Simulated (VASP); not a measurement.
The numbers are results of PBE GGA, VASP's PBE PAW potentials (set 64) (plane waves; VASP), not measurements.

Input for VASP

**KPOINTS**
```
Automatic mesh
0
Gamma
5 5 5
0 0 0
```

**POSCAR**
```
Na2S
3.2820090
  0.0000000000   0.9999999538   0.9999999538
  0.9999999538   0.0000000000   0.9999999538
  0.9999999538   0.9999999538   0.0000000000
Na S
2 1
Direct
  0.2500000000   0.2500000000   0.2500000000
  0.7500000000   0.7500000000   0.7500000000
  0.0000000000   0.0000000000   1.0000000000
```

INCAR:
```
SYSTEM = Na2S
PREC = Accurate; ENCUT = 520; LREAL = .FALSE.
LASPH = .TRUE.
EDIFF = 1E-6; NELM = 100; ALGO = Normal
ISMEAR = 0; SIGMA = 0.05
GGA = PE
LWAVE = .FALSE.; LCHARG = .TRUE.
```

POTCAR, in this order: Na_pv S (PBE.64 set). Program: vasp_std.

Output of the run:

File OSZICAR:
```
       N       E                     dE             d eps       ncg     rms          rms(c)
DAV:   1     0.148408474787E+03    0.14841E+03   -0.10382E+04   280   0.145E+03
DAV:   2     0.116928697566E+01   -0.14724E+03   -0.14494E+03   292   0.371E+02
DAV:   3    -0.106268712719E+02   -0.11796E+02   -0.11736E+02   378   0.103E+02
DAV:   4    -0.108251472308E+02   -0.19828E+00   -0.19820E+00   322   0.147E+01
DAV:   5    -0.108292863867E+02   -0.41392E-02   -0.41391E-02   370   0.207E+00    0.369E+00
DAV:   6    -0.100170627238E+02    0.81222E+00   -0.17944E+00   314   0.664E+00    0.294E+00
DAV:   7    -0.996479435925E+01    0.52268E-01   -0.23708E-01   298   0.247E+00    0.193E+00
DAV:   8    -0.997395598425E+01   -0.91616E-02   -0.18183E-02   298   0.127E+00    0.600E-01
DAV:   9    -0.997385107391E+01    0.10491E-03   -0.53476E-04   370   0.203E-01    0.442E-01
DAV:  10    -0.997559237979E+01   -0.17413E-02   -0.39633E-03   280   0.398E-01    0.136E-01
DAV:  11    -0.997560713880E+01   -0.14759E-04   -0.10909E-04   340   0.991E-02    0.456E-02
DAV:  12    -0.997563851262E+01   -0.31374E-04   -0.61028E-05   280   0.609E-02    0.175E-02
DAV:  13    -0.997563976794E+01   -0.12553E-05   -0.47313E-06   310   0.148E-02    0.596E-03
DAV:  14    -0.997563959325E+01    0.17469E-06   -0.46737E-07   218   0.817E-03
   1 F= -.99756396E+01 E0= -.99756396E+01  d E =-.233765E-16
```

### OUTCAR
```
------------------------ aborting loop because EDIFF is reached ----------------------------------------
  FORCE on cell =-STRESS in cart. coord.  units (eV):
  Direction    XX          YY          ZZ          XY          YZ          ZX
  --------------------------------------------------------------------------------------
  Total        0.0320880      0.0320880      0.0320880     -0.0000000     -0.0000000     -0.0000000
  in kB        0.7271167      0.7271167      0.7271167     -0.0000000     -0.0000000     -0.0000000
  external PRESSURE =       0.7271167 kB  Pullay stress =       0.0000000 kB
  volume of cell :       70.70
      direct lattice vectors                 reciprocal lattice vectors
     0.000000000  3.282008848  3.282008848    -0.152345720  0.152345720  0.152345720
     3.282008848  0.000000000  3.282008848     0.152345720 -0.152345720  0.152345720
     3.282008848  3.282008848  0.000000000     0.152345720  0.152345720 -0.152345720
 POSITION                                       TOTAL-FORCE (eV/Angst)
 -----------------------------------------------------------------------------------
      1.64100      1.64100      1.64100        -0.000000      0.000000     -0.000000
      4.92301      4.92301      4.92301         0.000000     -0.000000      0.000000
      0.00000      0.00000      0.00000        -0.000000      0.000000     -0.000000
 -----------------------------------------------------------------------------------
    total drift:                                0.000000      0.000000      0.000000
  FREE ENERGIE OF THE ION-ELECTRON SYSTEM (eV)
  ---------------------------------------------------
  free  energy   TOTEN  =        -9.9756395932 eV

  energy  without entropy=       -9.9756395932  energy(sigma->0) =       -9.97563959
```
(Selected blocks of OUTCAR.)

The compound is Na2S in the antifluorite structure. It was relaxed first.
